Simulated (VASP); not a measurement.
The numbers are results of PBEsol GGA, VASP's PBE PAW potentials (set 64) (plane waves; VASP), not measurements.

A VASP calculation is set up with these files.

INCAR:
```
ALGO = Normal
DIPOL = 0.123 0.137 0.151
EDIFF = 1E-7
ENCUT = 520
GGA = PS
ISIF = 2
ISMEAR = 0
LASPH = .TRUE.
LCALCPOL = .TRUE.
LCHARG = .FALSE.
LMAXMIX = 6
LREAL = .FALSE.
LWAVE = .FALSE.
NELM = 100
PREC = Accurate
SIGMA = 0.01
SYSTEM = Li4WO5
```

### KPOINTS
```
Automatic mesh
0
Gamma
7 7 7
0 0 0
```

### POSCAR
```
Li4WO5
5.0675510
 -0.6470146339   0.6470146371   0.4034157753
  0.6470146339  -0.6470146371   0.4034157753
  0.6470146371   0.6470146339  -0.4034157753
Li W O
4 1 5
Cart
 -0.1301512280   0.4076655575   0.4032817516
  0.2393490796   0.5168634060  -0.0001340237
  0.7771658651   0.2393490764  -0.0001340237
  0.4076655575   0.1301512280   0.4032817516
  0.0000000000  -0.0000000000   0.7850416432
  0.5326993944  -0.2920003390   0.4087107006
  0.2920003391   0.5326993944   0.4087107006
  0.1143152426   0.9390149729   0.0052949253
  0.3550142981   0.1143152394   0.0052949253
 -0.0000000000   0.0000000000   0.4066517702
```

POTCAR, in this order: Li_sv W_sv O (PBE.64 set). Program: vasp_std.

The run wrote:

### OSZICAR
```
       N       E                     dE             d eps       ncg     rms          rms(c)
DAV:   1     0.540973093594E+03    0.54097E+03   -0.29280E+04  3536   0.183E+03
DAV:   2    -0.343887140672E+02   -0.57536E+03   -0.56060E+03  4140   0.506E+02
DAV:   3    -0.797836659999E+02   -0.45395E+02   -0.45259E+02  5086   0.130E+02
DAV:   4    -0.829493384702E+02   -0.31657E+01   -0.31552E+01  5672   0.289E+01
DAV:   5    -0.831515940157E+02   -0.20226E+00   -0.20223E+00  5136   0.509E+00    0.507E+01
DAV:   6    -0.702678119706E+02    0.12884E+02   -0.59635E+01  4032   0.507E+01    0.121E+01
DAV:   7    -0.701083087230E+02    0.15950E+00   -0.57591E+00  4228   0.138E+01    0.116E+01
DAV:   8    -0.700110974900E+02    0.97211E-01   -0.11403E+00  4164   0.806E+00    0.376E+00
DAV:   9    -0.699579592239E+02    0.53138E-01   -0.19742E-01  4294   0.315E+00    0.819E-01
DAV:  10    -0.699571103360E+02    0.84889E-03   -0.33425E-02  5072   0.939E-01    0.247E-01
DAV:  11    -0.699571455322E+02   -0.35196E-04   -0.23820E-03  4472   0.371E-01    0.863E-02
DAV:  12    -0.699571991204E+02   -0.53588E-04   -0.33708E-04  4554   0.124E-01    0.215E-02
DAV:  13    -0.699572036096E+02   -0.44892E-05   -0.30634E-05  4798   0.358E-02    0.685E-03
DAV:  14    -0.699572037718E+02   -0.16226E-06   -0.83358E-06  4366   0.182E-02    0.520E-03
DAV:  15    -0.699572034333E+02    0.33849E-06   -0.15672E-06  4036   0.869E-03    0.125E-03
DAV:  16    -0.699572034884E+02   -0.55011E-07   -0.19069E-07  2540   0.282E-03
   1 F= -.69957203E+02 E0= -.69957203E+02  d E =-.336661-169
```

**OUTCAR**
```
------------------------ aborting loop because EDIFF is reached ----------------------------------------
  FORCE on cell =-STRESS in cart. coord.  units (eV):
  Direction    XX          YY          ZZ          XY          YZ          ZX
  --------------------------------------------------------------------------------------
  Total        0.3917738      0.3917738     -1.8809338      0.0000000      0.0000000      0.0000000
  in kB        7.1402016      7.1402016    -34.2806173      0.0000002      0.0000000      0.0000000
  external PRESSURE =      -6.6667380 kB  Pullay stress =       0.0000000 kB
  volume of cell :       87.91
      direct lattice vectors                 reciprocal lattice vectors
    -3.278779655  3.278779671  2.044330015     0.000000000  0.152495761  0.244578907
     3.278779655 -3.278779671  2.044330015     0.152495761 -0.000000000  0.244578907
     3.278779671  3.278779655 -2.044330015     0.152495761  0.152495761  0.000000000
 POSITION                                       TOTAL-FORCE (eV/Angst)
 -----------------------------------------------------------------------------------
     -0.65955      2.06587      2.04365         0.026049     -0.059074      0.009414
      1.21291      2.61923     -0.00068         0.059074      0.026049      0.009414
      3.93833      1.21291     -0.00068        -0.026049      0.059074      0.009414
      2.06587      0.65955      2.04365        -0.059074     -0.026049      0.009414
      0.00000      0.00000      3.97824        -0.000000     -0.000000     -0.670077
      2.69948     -1.47973      2.07116        -0.031790      0.145552      0.061557
      1.47973      2.69948      2.07116        -0.145552     -0.031790      0.061557
      0.57930      4.75851      0.02683         0.031790     -0.145552      0.061557
      1.79905      0.57930      0.02683         0.145552      0.031790      0.061557
      0.00000      0.00000      2.06073         0.000000      0.000000      0.386190
 -----------------------------------------------------------------------------------
    total drift:                                0.000001      0.000001      0.000066
  FREE ENERGIE OF THE ION-ELECTRON SYSTEM (eV)
  ---------------------------------------------------
  free  energy   TOTEN  =       -69.9572034884 eV

  energy  without entropy=      -69.9572034884  energy(sigma->0) =      -69.95720349

            Ionic dipole moment: p[ion]=(    -0.78691     4.35422    -7.15728 ) |e| Angst

 Total electronic dipole moment: p[elc]=(     0.00000     0.00000    -0.37623 ) |e| Angst
```
(Selected blocks of OUTCAR.)

The structure comes from a computed database's Li4WO5 entry (I4); how it stands against other phases isn't given here. It was relaxed first, then its atoms were moved 30% of the way towards a centrosymmetric arrangement, so the forces and stress here aren't those of the relaxed crystal.
